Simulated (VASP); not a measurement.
# TiRhC (P4/mmm) in VASP: notebook

One crystal, TiRhC, is run at these levels: PBE; tasks: single point.

All numbers are computed with VASP 6.6.1; they aren't measurements. Logs are shortened: lines on timing, memory, paths and dates and some standing lists are left out, and cuts for length are marked.

**1. The cell of the first run**

The structure is tetragonal, space group P4/mmm (No. 123). Conventional cell: a = 3.500 Å, b = 3.500 Å, c = 4.071 Å, α = 90.00°, β = 90.00°, γ = 90.00°. Ti (site symmetry 4/mmm) has 2 C at 2.04 Å as nearest neighbours. Rh (site symmetry 4/mmm) is surrounded by 4 Ti at 2.47 Å. C (site symmetry 4/mmm) is surrounded by 2 Ti at 2.04 Å.

The cell was built by a generator and needn't be a form met in nature.

**2. Single point, PBE (species swapped into the LuCoC type (P4/mmm, No. 123))**

File INCAR:

```
SYSTEM = TiRhC
PREC = Accurate ; ENCUT = 520
EDIFF = 1E-6 ; ISMEAR = 0
SIGMA = 0.1 ; LREAL = .False.
LASPH = .True. ; NELM = 100
ALGO = Fast ; ISIF = 2
LWAVE = .False. ; LCHARG = .True.
GGA = PE ; LELF = .True.
LVHAR = .True. ; NBANDS = 22
```

File KPOINTS:

```
regular mesh
0
Gamma
  14 14 12
  0 0 0
```

File POSCAR:

```
TiRhC
1.0
    3.4997959514      0.0000000000      0.0000000000
    0.0000000000      3.4997959514      0.0000000000
    0.0000000000      0.0000000000      4.0714261359
Ti Rh C
1 1 1
Direct
    0.5000000000      0.5000000000      0.0000000000
    0.0000000000      0.0000000000      0.0000000000
    0.5000000000      0.5000000000      0.5000000000
```

Potentials or basis: VASP PAW PBE potentials, release 64 (Ti_sv, Rh_pv, C).

Command:

```console
cat potpaw_PBE.64/Ti_sv/POTCAR potpaw_PBE.64/Rh_pv/POTCAR potpaw_PBE.64/C/POTCAR > POTCAR
mpirun -np 1 vasp_std > vasp.out
```

OUTCAR:

```text
SYSTEM = TiRhC
   PREC = Accurate
   ENCUT = 520
   EDIFF = 1E-6
   ISMEAR = 0
   LREAL = .False.
   LASPH = .True.
   NELM = 100
   ISIF = 2
   GGA = PE

 ion  position               nearest neighbor table
   1  0.500  0.500  0.000-   3 2.04   3 2.04   2 2.47   2 2.47   2 2.47   2 2.47
   2  0.000  0.000  0.000-   1 2.47   1 2.47   1 2.47   1 2.47
   3  0.500  0.500  0.500-   1 2.04   1 2.04

  LATTYP: Found a simple tetragonal cell.
 ALAT       =     3.4997959514
 C/A-ratio  =     1.1633324321

  Lattice vectors:

 A1 = (   3.4997959514,   0.0000000000,   0.0000000000)
 A2 = (   0.0000000000,   3.4997959514,   0.0000000000)
 A3 = (   0.0000000000,   0.0000000000,   4.0714261359)

Analysis of symmetry for initial positions (statically):
=====================================================================
 Subroutine PRICEL returns:
 Original cell was already a primitive cell.

 Routine SETGRP: Setting up the symmetry group for a
 simple tetragonal supercell.

 Subroutine GETGRP returns: Found 16 space group operations
 (whereof 16 operations were pure point group operations)
 out of a pool of 16 trial point group operations.

The static configuration has the point symmetry D_4h.

Analysis of symmetry for dynamics (positions and initial velocities):
=====================================================================
 Subroutine PRICEL returns:
 Original cell was already a primitive cell.

 Routine SETGRP: Setting up the symmetry group for a
 simple tetragonal supercell.

 Subroutine GETGRP returns: Found 16 space group operations
 (whereof 16 operations were pure point group operations)
 out of a pool of 16 trial point group operations.

The dynamic configuration has the point symmetry D_4h.

 Subroutine INISYM returns: Found 16 space group operations
 (whereof 16 operations are pure point group operations),
 and found     1 'primitive' translations

----------------------------------------------------------------------------------------

                                     Primitive cell

  volume of cell :      49.8692

  direct lattice vectors                    reciprocal lattice vectors
     3.499795951  0.000000000  0.000000000     0.285730944  0.000000000  0.000000000
     0.000000000  3.499795951  0.000000000     0.000000000  0.285730944  0.000000000
     0.000000000  0.000000000  4.071426136     0.000000000  0.000000000  0.245614182

  length of vectors
     3.499795951  3.499795951  4.071426136     0.285730944  0.285730944  0.245614182

  position of ions in fractional coordinates (direct lattice)
     0.500000000  0.500000000  0.000000000
     0.000000000  0.000000000  0.000000000
     0.500000000  0.500000000  0.500000000

  ion indices of the primitive-cell ions
   primitive index   ion index
                 1           1
                 2           2
                 3           3

----------------------------------------------------------------------------------------

 KPOINTS: regular mesh

Automatic generation of k-mesh.
 Grid dimensions read from file:
 generate k-points for:   14   14   12

 Generating k-lattice:

  Cartesian coordinates                     Fractional coordinates (reciprocal lattice)
     0.020409353  0.000000000  0.000000000     0.071428571  0.000000000  0.000000000
     0.000000000  0.020409353  0.000000000     0.000000000  0.071428571  0.000000000
     0.000000000  0.000000000  0.020467849     0.000000000  0.000000000  0.083333333

  Length of vectors
     0.020409353  0.020409353  0.020467849

  Shift w.r.t. Gamma in fractional coordinates (k-lattice)
     0.000000000  0.000000000  0.000000000

 Subroutine IBZKPT returns following result:
 ===========================================

 Found    252 irreducible k-points:

 Following reciprocal coordinates:
            Coordinates               Weight
  0.000000  0.000000  0.000000      1.000000
  0.071429  0.000000  0.000000      4.000000
  0.142857  0.000000  0.000000      4.000000
  0.214286  0.000000  0.000000      4.000000
  0.285714  0.000000  0.000000      4.000000
  0.357143  0.000000  0.000000      4.000000
[... 16 lines left out ...]
  0.285714  0.214286  0.000000      8.000000
  0.357143  0.214286  0.000000      8.000000
 [... further k-points ...]
   k-points           NKPTS =    252   k-points in BZ     NKDIM =    252   number of bands    NBANDS=     22
   number of dos      NEDOS =    301   number of ions     NIONS =      3
   total plane-waves  NPLWV =  23520
   dimension x,y,z NGX =    28 NGY =   28 NGZ =   30
   dimension x,y,z NGXF=    56 NGYF=   56 NGZF=   60
   ions per type =               1   1   1
   NGX,Y,Z   is equivalent  to a cutoff of  13.30, 13.30, 12.25 a.u.
   NGXF,Y,Z  is equivalent  to a cutoff of  26.60, 26.60, 24.50 a.u.
 SYSTEM =  TiRhC
   PREC   = accura    normal or accurate (medium, high low for compatibility)
   ISTART =      0    job   : 0-new  1-cont  2-samecut
   ICHARG =      2    charge: 1-file 2-atom 10-const
   ISPIN  =      1    spin polarized calculation?
   LNONCOLLINEAR =      F non collinear calculations
   LSORBIT =      F    spin-orbit coupling
   LASPH  =      T    aspherical Exc in radial PAW
   ENCUT  =  520.0 eV  38.22 Ry    6.18 a.u.   6.51  6.51  7.57*2*pi/ulx,y,z
   NELM   =    100;   NELMIN=  2; NELMDL= -5     # of ELM steps
   EDIFF  = 0.1E-05   stopping-criterion for ELM
   LREAL  =      F    real-space projection
   EDIFFG = 0.1E-04   stopping-criterion for IOM
   NSW    =      0    number of steps for IOM
   IBRION =     -1    ionic relax: 0-MD 1-quasi-New 2-CG
   NFREE  =      0    steps in history (QN), initial steepest desc. (CG)
   ISIF   =      2    stress and relaxation
   ISYM   =      2    0-nonsym 1-usesym 2-fastsym
   POTIM  = 0.5000    time-step for ionic-motion
   TEBEG  =    0.0;   TEEND  =   0.0 temperature during run
   PSTRESS=    0.0 pullay stress
   NELECT =      31.0000    total number of electrons
   NUPDOWN=      -1.0000    fix difference up-down
   EMIN   =  10.00;   EMAX   =-10.00  energy-range for DOS
   EFERMI =   0.00;   METHOD = LEGACY
   ISMEAR =     0;   SIGMA  =   0.10  broadening in eV -4-tet -1-fermi 0-gaus
   EFERMI_NEDOS =   21; number of points for ismear=-14 and -15
   IALGO  =     68    algorithm
   IMIX   =      4    mixing-type and parameters
     AMIX     =   0.40;   BMIX     =  1.00
     AMIX_MAG =   1.60;   BMIX_MAG =  1.00
  volume/ion in A,a.u.               =      16.62       112.18
  Fermi-wavevector in a.u.,A,eV,Ry     =   1.397177  2.640281 26.559977  1.952103
  Thomas-Fermi vector in A             =   2.520459
   LORBIT       =      0    0 simple, 1 ext, 2 COOP (PROOUT), +10 PAW based schemes
   GGA     = PE    functional components
   LHFCALC =     F    Hartree Fock is set to
   AEXX    =    0.0000 exact exchange contribution
   IVDW    =     0    specifies the selected vdW correction
   LEPSILON=     F    determine dielectric tensor
   LRPA    =     F    only Hartree local field effects (RPA)
 non-spin polarized calculation
 RMM-DIIS sequential band-by-band and
 Gauss-broadening in eV      SIGMA  =   0.10
  energy-cutoff  :      520.00
  volume of cell :       49.87
 maximum number of plane-waves:      1375
 NGX is ok and might be reduce to    28
   NGX = 13   NGY = 13   NGZ = 15

 number of electron      31.0000001 magnetization

 Free energy of the ion-electron system (eV)
  ---------------------------------------------------
  ext. energy  EPLUGINS =         0.00000000
  ---------------------------------------------------
  free energy    TOTEN  =       -19.88878758 eV

  energy without entropy =      -19.86973959  energy(sigma->0) =      -19.87926358

 E-fermi :   5.6549     XC(G=0): -10.9169

 val. band max:        5.6536447856   @ k =   0.4286   0.4286   0.4167
 cond. band min:       5.6553470988   @ k =   0.4286   0.0714   0.2500
 fundamental gap:      0.0017023132
 Fermi energy:         5.6549159353

 k-point     1 :       0.0000    0.0000    0.0000
  band No.  band energies     occupation
      1     -51.1300      2.00000
      2     -40.5153      2.00000
      3     -40.5153      2.00000
      4     -40.2168      2.00000
      5     -27.4771      2.00000
      6     -27.4771      2.00000
[... 14 lines left out ...]
     21      10.2162      0.00000
     22      11.3160      0.00000

 k-point     2 :       0.0714    0.0000    0.0000
  band No.  band energies     occupation
      1     -51.1301      2.00000
      2     -40.5152      2.00000
      3     -40.5148      2.00000
      4     -40.2167      2.00000
      5     -27.4817      2.00000
      6     -27.4790      2.00000
[... 14 lines left out ...]
     21      10.0211      0.00000
     22      11.2843      0.00000

 k-point     3 :       0.1429    0.0000    0.0000
  band No.  band energies     occupation
      1     -51.1305      2.00000
      2     -40.5152      2.00000
      3     -40.5136      2.00000
      4     -40.2164      2.00000
      5     -27.4945      2.00000
      6     -27.4843      2.00000
[... 14 lines left out ...]
     21       9.5130      0.00000
     22      11.1822      0.00000

 k-point     4 :       0.2143    0.0000    0.0000
  band No.  band energies     occupation
      1     -51.1311      2.00000
      2     -40.5151      2.00000
      3     -40.5118      2.00000
      4     -40.2160      2.00000
      5     -27.5130      2.00000
      6     -27.4920      2.00000
[... 14 lines left out ...]
     21       8.8413      0.00000
     22      10.9868      0.00000

 k-point     5 :       0.2857    0.0000    0.0000
  band No.  band energies     occupation
      1     -51.1317      2.00000
      2     -40.5150      2.00000
      3     -40.5098      2.00000
      4     -40.2155      2.00000
      5     -27.5334      2.00000
      6     -27.5005      2.00000
[... 14 lines left out ...]
     21       8.1354      0.00000
     22      10.6437      0.00000

 k-point     6 :       0.3571    0.0000    0.0000
  band No.  band energies     occupation
      1     -51.1322      2.00000
      2     -40.5148      2.00000
      3     -40.5079      2.00000
      4     -40.2151      2.00000
      5     -27.5518      2.00000
      6     -27.5082      2.00000
[... 14 lines left out ...]
     21       7.8086      0.00000
     22      10.1403      0.00000

 k-point     7 :       0.4286    0.0000    0.0000
  band No.  band energies     occupation
      1     -51.1326      2.00000
      2     -40.5148      2.00000
      3     -40.5067      2.00000
      4     -40.2148      2.00000
      5     -27.5645      2.00000
      6     -27.5135      2.00000
[... 324 lines left out ...]
      6     -27.5126      2.00000
[... 14 lines left out ...]
     21       8.1714      0.00000
     22       9.9316      0.00000

 k-point    21 :       0.5000    0.1429    0.0000
  band No.  band energies     occupation
      1     -51.1310      2.00000
      2     -40.5198      2.00000
      3     -40.5129      2.00000
      4     -40.2143      2.00000
      5     -27.5585      2.00000
      6     -27.5150      2.00000
[... 14 lines left out ...]
     21       8.3307      0.00000
     22       9.6370      0.00000

 k-point    22 :       0.2143    0.2143    0.0000
  band No.  band energies     occupation
      1     -51.1303      2.00000
      2     -40.5254      2.00000
      3     -40.5086      2.00000
      4     -40.2152      2.00000
      5     -27.5350      2.00000
      6     -27.4921      2.00000
[... 14 lines left out ...]
     21       8.0039      0.00000
     22      11.1926      0.00000

 k-point    23 :       0.2857    0.2143    0.0000
  band No.  band energies     occupation
      1     -51.1299      2.00000
      2     -40.5275      2.00000
      3     -40.5105      2.00000
      4     -40.2148      2.00000
      5     -27.5421      2.00000
      6     -27.4977      2.00000
[... 14 lines left out ...]
     21       7.9469      0.00000
     22      11.0921      0.00000

 k-point    24 :       0.3571    0.2143    0.0000
  band No.  band energies     occupation
      1     -51.1295      2.00000
      2     -40.5278      2.00000
      3     -40.5139      2.00000
      4     -40.2144      2.00000
      5     -27.5462      2.00000
      6     -27.5050      2.00000
[... 14 lines left out ...]
     21       8.0582      0.00000
     22      10.7688      0.00000

 [... further k-points ...]

------------------------ aborting loop because EDIFF is reached ----------------------------------------

  FORCE on cell =-STRESS in cart. coord.  units (eV):
  Direction    XX          YY          ZZ          XY          YZ          ZX
  --------------------------------------------------------------------------------------
  -------------------------------------------------------------------------------------
  Total        0.0062565      0.0062565     -0.0130018      0.0000000      0.0000000     -0.0000000
  in kB        0.2010059      0.2010059     -0.4177183      0.0000000      0.0000000     -0.0000000
  external PRESSURE =      -0.0052355 kB  Pullay stress =       0.0000000 kB

 VOLUME and BASIS-vectors are now :
 -----------------------------------------------------------------------------
  energy-cutoff  :      520.00
  volume of cell :       49.87
      direct lattice vectors                 reciprocal lattice vectors
     3.499795951  0.000000000  0.000000000     0.285730944  0.000000000  0.000000000
     0.000000000  3.499795951  0.000000000     0.000000000  0.285730944  0.000000000
     0.000000000  0.000000000  4.071426136     0.000000000  0.000000000  0.245614182

 POSITION                                       TOTAL-FORCE (eV/Angst)
 -----------------------------------------------------------------------------------
      1.74990      1.74990      0.00000         0.000000      0.000000      0.000000
      0.00000      0.00000      0.00000         0.000000      0.000000      0.000000
      1.74990      1.74990      2.03571         0.000000      0.000000      0.000000
 -----------------------------------------------------------------------------------
    total drift:                                0.000000      0.000000     -0.000000

  FREE ENERGIE OF THE ION-ELECTRON SYSTEM (eV)
  ---------------------------------------------------
  free  energy   TOTEN  =       -19.8887875765 eV

  energy  without entropy=      -19.8697395879  energy(sigma->0) =      -19.87926358
```

It took 5.4 min on 1 thread of Intel Xeon Platinum 8488C (Sapphire Rapids), shared host; peak memory 0.39 GiB.

Results:

| Property | Result |
| --- | --- |
| Free energy | -19.8888 eV |
| Pressure | 0.0 GPa |
| Band gap on the k mesh | none (metal or under the smearing width) |

(Continued in part 2 of 2.)
